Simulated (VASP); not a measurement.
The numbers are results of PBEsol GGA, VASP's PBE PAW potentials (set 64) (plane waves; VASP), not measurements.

VASP ran on this input.

**INCAR**
```
ISMEAR = 1
LASPH = .TRUE.   ! aspherical one-centre terms
ENCUT = 520
LWAVE = .FALSE.
PREC = Accurate
LREAL = .FALSE.   ! projection in real space or not
NELM = 100   ! most electronic steps
EDIFF = 1E-7   ! SCF stop (eV)
LMAXMIX = 6
SYSTEM = TaC
ALGO = Normal
LCHARG = .FALSE.
ISIF = 2
SIGMA = 0.1   ! width (eV)
GGA = PS   ! PBEsol
```

File POSCAR:
```
TaC
1
    0.0000000000     2.2652858233     2.2652858233
    2.2652858233     0.0000000000     2.2652858233
    2.2652858233     2.2652858233     0.0000000000
Ta C
1 1
Direct
  0.0000000000   0.0000000000   0.0000000000
  0.5000000000   0.5000000000   0.5000000000
```

KPOINTS:
```
kpoints
0
Gamma
  14 14 14
0 0 0
```

POTCAR, in this order: Ta_pv C (PBE.64 set). Program: vasp_std.

Unless said otherwise, spin-orbit coupling is left out, though it shifts the bands of the heavy elements here.

Problem. Estimate the energy per atom (σ→0), pressure, band gap (on the k-mesh).

Solution. 
- energy per atom (σ→0) = -11.721 eV/atom
- band gap (on the k-mesh) = none (metal, semimetal or under 0.01 eV)
- pressure = -17.75 GPa

**OSZICAR**
```
...
DAV:   8    -0.234430419973E+02    0.31239E-01   -0.90770E-02  2470   0.279E+00    0.390E-01
DAV:   9    -0.234417105014E+02    0.13315E-02   -0.11592E-02  2641   0.700E-01    0.215E-01
DAV:  10    -0.234413961684E+02    0.31433E-03   -0.18727E-03  2608   0.381E-01    0.303E-02
DAV:  11    -0.234413811493E+02    0.15019E-04   -0.72988E-05  2692   0.902E-02    0.178E-02
DAV:  12    -0.234413801456E+02    0.10037E-05   -0.52680E-06  2803   0.234E-02    0.652E-03
DAV:  13    -0.234413800216E+02    0.12400E-06   -0.26737E-07  2472   0.623E-03    0.718E-04
DAV:  14    -0.234413800096E+02    0.11984E-07   -0.17983E-08  1246   0.113E-03
   1 F= -.23441380E+02 E0= -.23441240E+02  d E =-.420138E-03
```

The compound is TaC in the rock salt structure. This cell is one point of a volume scan, at 1.06 of the reference volume. The electron count is odd and the run is not spin-polarised, which forces a metal.
